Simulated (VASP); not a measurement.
Input for VASP

**KPOINTS**
```
Automatic mesh
0
Gamma
2 2 2
0 0 0
```

POSCAR:
```
Eu
1
   -2.2900000000     2.2900000000     2.2900000000
    2.2900000000    -2.2900000000     2.2900000000
    2.2900000000     2.2900000000    -2.2900000000
Eu
1
Direct
  0.0000000000   0.0000000000   0.0000000000
```

INCAR:
```
SYSTEM = Eu
PREC = Accurate
ENCUT = 400
EDIFF = 1E-6
NELM = 25
ALGO = VeryFast
LREAL = .FALSE.
LASPH = .TRUE.
ISMEAR = 1
SIGMA = 0.1
GGA = PE
LMAXMIX = 6
LWAVE = .FALSE.
LCHARG = .FALSE.
ISIF = 2
HFSCREEN = 0.2
AEXX = 0.25
LHFCALC = .TRUE.
PRECFOCK = Fast
ISYM = 3
```

POTCAR, in this order: Eu_2 (PBE.64 set). Program: vasp_std.

Output of the run:

standard output:
```
 POSCAR found type information on POSCAR Eu
 POSCAR found :  1 types and       1 ions
 Reading from existing POTCAR
 Reading from existing POTCAR
 LDA part: xc-table for (Slater+PW92), standard interpolation
 POSCAR, INCAR and KPOINTS ok, starting setup
 WAVECAR not read
 entering main loop
       N       E                     dE             d eps       ncg     rms          rms(c)
RMM:   1    -0.153117542407E+04   -0.15312E+04   -0.21908E+03    24   0.577E+02
RMM:   2    -0.156139671422E+04   -0.30221E+02   -0.36205E+02    24   0.258E+02
RMM:   3    -0.155198161159E+04    0.94151E+01    0.57206E+01    24   0.321E+02
RMM:   4    -0.154512870192E+04    0.68529E+01    0.86347E+01    24   0.327E+02
RMM:   5    -0.154367193696E+04    0.14568E+01    0.22107E+01    24   0.326E+02
RMM:   6    -0.154304180934E+04    0.63013E+00    0.98024E+00    24   0.308E+02
RMM:   7    -0.154235116709E+04    0.69064E+00    0.94950E+00    24   0.307E+02
RMM:   8    -0.154286680507E+04   -0.51564E+00   -0.36457E+00    24   0.307E+02
RMM:   9    -0.152076117566E+04    0.22106E+02    0.27005E+02    89   0.303E+02
RMM:  10    -0.152383526047E+04   -0.30741E+01   -0.65681E+00    90   0.166E+01
RMM:  11    -0.152384751734E+04   -0.12257E-01   -0.22144E+00    87   0.465E+00
RMM:  12    -0.152445573701E+04   -0.60822E+00   -0.42799E+00    91   0.383E+00    0.161E+01
RMM:  13     0.715181304772E+02    0.15960E+04   -0.82401E-01    70   0.143E+01    0.984E+00
RMM:  14     0.733797744991E+02    0.18616E+01   -0.16232E+00    84   0.148E+01    0.734E+00
RMM:  15     0.737897343493E+02    0.40996E+00   -0.11596E+00    91   0.990E+00    0.829E+00
RMM:  16     0.740924653422E+02    0.30273E+00   -0.49525E-01    90   0.370E+00    0.611E+00
RMM:  17     0.741370107588E+02    0.44545E-01   -0.68305E-01    94   0.276E+00    0.239E+00
RMM:  18     0.740649163936E+02   -0.72094E-01   -0.82094E-01    93   0.260E+00    0.120E+00
RMM:  19     0.740618292759E+02   -0.30871E-02   -0.80666E-01    94   0.248E+00    0.658E-01
RMM:  20     0.741097337892E+02    0.47905E-01   -0.51619E-01    91   0.237E+00    0.273E-01
RMM:  21     0.741548117785E+02    0.45078E-01   -0.96776E-02    94   0.240E+00    0.204E-01
RMM:  22     0.741475579843E+02   -0.72538E-02   -0.35609E-01    91   0.231E+00    0.280E-01
RMM:  23     0.741391051553E+02   -0.84528E-02   -0.31871E-01    94   0.236E+00    0.159E-01
RMM:  24     0.741607387214E+02    0.21634E-01   -0.28976E-01    93   0.230E+00    0.157E-01
RMM:  25     0.741415231764E+02   -0.19216E-01   -0.36122E-01    94   0.234E+00

 -----------------------------------------------------------------------------
|                                                                             |
|           W    W    AA    RRRRR   N    N  II  N    N   GGGG   !!!           |
|           W    W   A  A   R    R  NN   N  II  NN   N  G    G  !!!           |
|           W    W  A    A  R    R  N N  N  II  N N  N  G       !!!           |
|           W WW W  AAAAAA  RRRRR   N  N N  II  N  N N  G  GGG   !            |
|           WW  WW  A    A  R   R   N   NN  II  N   NN  G    G                |
|           W    W  A    A  R    R  N    N  II  N    N   GGGG   !!!           |
|                                                                             |
|     The electronic self-consistency was not achieved in the given           |
|     number of steps (NELM). The forces and other quantities evaluated       |
|     might not be reliable so examine the results carefully. If you find     |
|     spurious results, we suggest increasing NELM, if you were close to      |
|     convergence or switching to a different ALGO or adjusting the           |
|     density mixing parameters otherwise.                                    |
|                                                                             |
 -----------------------------------------------------------------------------

   1 F= 0.74141523E+02 E0= 0.74143839E+02  d E =-.694809E-02
```

OUTCAR:
```
------------------------ aborting loop EDIFF was not reached (unconverged)  ----------------------------
  FORCE on cell =-STRESS in cart. coord.  units (eV):
  Direction    XX          YY          ZZ          XY          YZ          ZX
  --------------------------------------------------------------------------------------
  Total      -15.3765652    -15.3765652    -15.3765652      0.0000000     -0.0000000      0.0000000
  in kB     -512.8654909   -512.8654909   -512.8654909      0.0000000     -0.0000000      0.0000000
  external PRESSURE =    -512.8654909 kB  Pullay stress =       0.0000000 kB
  volume of cell :       48.04
      direct lattice vectors                 reciprocal lattice vectors
    -2.290000000  2.290000000  2.290000000     0.000000000  0.218340611  0.218340611
     2.290000000 -2.290000000  2.290000000     0.218340611  0.000000000  0.218340611
     2.290000000  2.290000000 -2.290000000     0.218340611  0.218340611  0.000000000
 POSITION                                       TOTAL-FORCE (eV/Angst)
 -----------------------------------------------------------------------------------
      0.00000      0.00000      0.00000        -0.000000      0.000000     -0.000000
 -----------------------------------------------------------------------------------
    total drift:                                0.002927     -0.001976      0.001932
  FREE ENERGIE OF THE ION-ELECTRON SYSTEM (eV)
  ---------------------------------------------------
  free  energy   TOTEN  =        74.1415231764 eV

  energy  without entropy=       74.1484712676  energy(sigma->0) =       74.14383921

  exchange ACFDT corr.  =        -0.09213752  see jH, gK, PRB 81, 115126
```
(Selected blocks of OUTCAR.)

Q: Read input and log: which fault does this run have?
A) a hybrid functional was run with ALGO = VeryFast
B) NSW = 0, so the ions never move
C) LDA potentials were taken and GGA is not set, so the run is LDA and not PBE
D) EDIFFG is positive, so the stop tests the energy change and not the forces

A: A, a hybrid functional was run with ALGO = VeryFast. Convergence was not reached. Against the sound run, the energy per atom (σ→0) increases by 76.481 eV/atom; the pressure drops by 43.70 GPa.

To mend it, set ALGO = Normal and raise NELM to 100: the mended run needs 84 electronic steps, more than the 25 allowed here.

The mended run (HSE06 screened hybrid, plane waves, VASP's PBE PAW potentials (set 64)) converges, and its OSZICAR ends with
```
   1 F= -.23371711E+01 E0= -.23374127E+01  d E =0.724738E-03
```

The crystal is elemental Eu in the bcc structure, a metal, for which the 2×2×2 mesh is coarse: the energies and pressures are not converged with k-points. The cell was not relaxed at this level. The 4f electrons are frozen in the core of the lanthanide potential, so the 4f levels and their magnetism are missing.
